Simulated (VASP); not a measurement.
All values below come from r2SCAN meta-GGA, VASP's PBE PAW potentials (set 64) (plane waves; VASP).

A VASP calculation is set up with these files.

INCAR:
```
SYSTEM = PdIn(110) slab
PREC = Normal
ENCUT = 400
EDIFF = 1E-6
NELM = 100
ALGO = Normal
LREAL = .FALSE.
LASPH = .TRUE.
ISMEAR = 1
SIGMA = 0.1
METAGGA = R2SCAN
LMIXTAU = .TRUE.
LMAXMIX = 4
LWAVE = .FALSE.
LCHARG = .FALSE.
NELMIN = 4
LDIPOL = .TRUE.
IDIPOL = 3
DIPOL = 0.5 0.5 0.5
LVHAR = .TRUE.
LORBIT = 11
```

### POSCAR
```
PdIn(110) slab
1.0
  4.6294565834   0.0000000000   0.0000000000
  0.0000000000   3.2735201987   0.0000000000
  0.0000000000   0.0000000000  24.3674679301
In Pd
4 4
Cart
  3.4720924375   1.6367600993   8.5966697498
  1.1573641458   1.6367600993  10.9923902652
  3.4720924375   1.6367600993  13.3750776649
  1.1573641458   1.6367600993  15.7707981803
  1.1573641458   0.0000000000   8.8177995771
  3.4720924375   0.0000000000  11.1057331348
  1.1573641458   0.0000000000  13.2617347953
  3.4720924375   3.2735201987  15.5496683530
```

File KPOINTS:
```
Regular mesh
0
Gamma
  6 8 1
```

POTCAR, in this order: In_d Pd (PBE.64 set). Program: vasp_std. Read from the step before: WAVECAR.

What VASP printed:

**OUTCAR**
```
 ion  position               nearest neighbor table
   1  0.750  0.500  0.353-   5 2.84   5 2.84   5 2.84   5 2.84   6 3.00   6 3.00   2 3.33   2 3.33
  LATTYP: Found a simple orthorhombic cell.
 ALAT       =     3.2735201987
 B/A-ratio  =     1.4142135385
 C/A-ratio  =     7.4438116923
 Subroutine PRICEL returns:
 Original cell was already a primitive cell.
 Subroutine GETGRP returns: Found  8 space group operations
The static configuration has the point symmetry C_2h.
 The point group associated with its full space group is D_2h.
The dynamic configuration has the point symmetry C_2h.
 Subroutine INISYM returns: Found  8 space group operations
 Subroutine IBZKPT returns following result:
 Found     20 irreducible k-points:

 Following reciprocal coordinates:
            Coordinates               Weight
  0.000000  0.000000  0.000000      1.000000
  0.166667  0.000000  0.000000      2.000000
  0.333333  0.000000  0.000000      2.000000
  0.500000  0.000000  0.000000      1.000000
  0.000000  0.125000  0.000000      2.000000
  0.166667  0.125000  0.000000      4.000000
  0.333333  0.125000  0.000000      4.000000
  0.500000  0.125000  0.000000      2.000000
  0.000000  0.250000  0.000000      2.000000
  0.166667  0.250000  0.000000      4.000000
  0.333333  0.250000  0.000000      4.000000
  0.500000  0.250000  0.000000      2.000000
  0.000000  0.375000  0.000000      2.000000
  0.166667  0.375000  0.000000      4.000000
  0.333333  0.375000  0.000000      4.000000
  0.500000  0.375000  0.000000      2.000000
  0.000000  0.500000  0.000000      1.000000
  0.166667  0.500000  0.000000      2.000000
  0.333333  0.500000  0.000000      2.000000
  0.500000  0.500000  0.000000      1.000000
   k-points           NKPTS =     20   k-points in BZ     NKDIM =     20   number of bands    NBANDS=     55
   number of dos      NEDOS =    301   number of ions     NIONS =      8
...
```

File OSZICAR:
```
       N       E                     dE             d eps       ncg     rms          rms(c)
DAV:   1    -0.184970709602E+03   -0.18497E+03   -0.38030E-06  1616   0.176E-02    0.541E-04
DAV:   2    -0.184970700420E+03    0.91824E-05   -0.48008E-07  1398   0.955E-03    0.467E-04
DAV:   3    -0.184970702682E+03   -0.22623E-05   -0.22344E-07  1318   0.460E-03    0.361E-04
DAV:   4    -0.184970701218E+03    0.14643E-05   -0.16013E-07  1240   0.399E-03    0.351E-04
DAV:   5    -0.184970702258E+03   -0.10407E-05   -0.78014E-08  1240   0.275E-03    0.398E-04
DAV:   6    -0.184970703856E+03   -0.15973E-05   -0.12422E-07  1296   0.319E-03    0.740E-04
DAV:   7    -0.184970701562E+03    0.22938E-05   -0.32364E-07  1360   0.442E-03    0.136E-04
DAV:   8    -0.184970701363E+03    0.19879E-06   -0.10339E-07  1280   0.286E-03
   1 F= -.18497070E+03 E0= -.18496909E+03  d E =-.483412E-02
```

### OUTCAR
```
------------------------ aborting loop because EDIFF is reached ----------------------------------------
  FORCE on cell =-STRESS in cart. coord.  units (eV):
  Direction    XX          YY          ZZ          XY          YZ          ZX
  --------------------------------------------------------------------------------------
  Total       -6.4871670     -4.8816259     -0.1741790      0.0000000      0.0000000      0.0000000
  in kB      -28.1455811    -21.1796918     -0.7557025      0.0000000      0.0000000      0.0000000
  external PRESSURE =     -16.6936585 kB  Pullay stress =       0.0000000 kB
  volume of cell :      369.28
      direct lattice vectors                 reciprocal lattice vectors
     4.629456583  0.000000000  0.000000000     0.216008074  0.000000000  0.000000000
     0.000000000  3.273520199  0.000000000     0.000000000  0.305481543  0.000000000
     0.000000000  0.000000000 24.367467930     0.000000000  0.000000000  0.041038322
 POSITION                                       TOTAL-FORCE (eV/Angst)
 -----------------------------------------------------------------------------------
      3.47209      1.63676      8.59667         0.000000     -0.000000     -0.019586
      1.15736      1.63676     10.99239         0.000000     -0.000000     -0.024262
      3.47209      1.63676     13.37508         0.000000      0.000000      0.024262
      1.15736      1.63676     15.77080        -0.000000     -0.000000      0.019586
      1.15736      0.00000      8.81780        -0.000000     -0.000000      0.037024
      3.47209      0.00000     11.10573        -0.000000     -0.000000      0.011979
      1.15736      0.00000     13.26173         0.000000     -0.000000     -0.011979
      3.47209      0.00000     15.54967         0.000000      0.000000     -0.037024
 -----------------------------------------------------------------------------------
    total drift:                                0.000000     -0.000000     -0.000000
  FREE ENERGIE OF THE ION-ELECTRON SYSTEM (eV)
  ---------------------------------------------------
  free  energy   TOTEN  =      -184.9707013631 eV

  energy  without entropy=     -184.9658672444  energy(sigma->0) =     -184.96908999

 total charge

# of ion       s       p       d       tot
------------------------------------------
    1        0.888   0.621   9.865  11.373
    2        0.814   0.784   9.906  11.504
    3        0.814   0.784   9.906  11.504
    4        0.888   0.621   9.865  11.373
    5        0.440   0.350   8.612   9.402
    6        0.446   0.394   8.654   9.494
    7        0.446   0.394   8.654   9.494
    8        0.440   0.350   8.612   9.402
--------------------------------------------------
tot          5.175   4.297  74.074  83.546
```
(Selected blocks of OUTCAR.)

This is a single-point run with the atoms held fixed: the electronic loop converged, and forces of up to 0.037 eV/Å remain on the atoms.

The cell is a thin slab with vacuum, built from PdIn (CsCl type): (110) face.
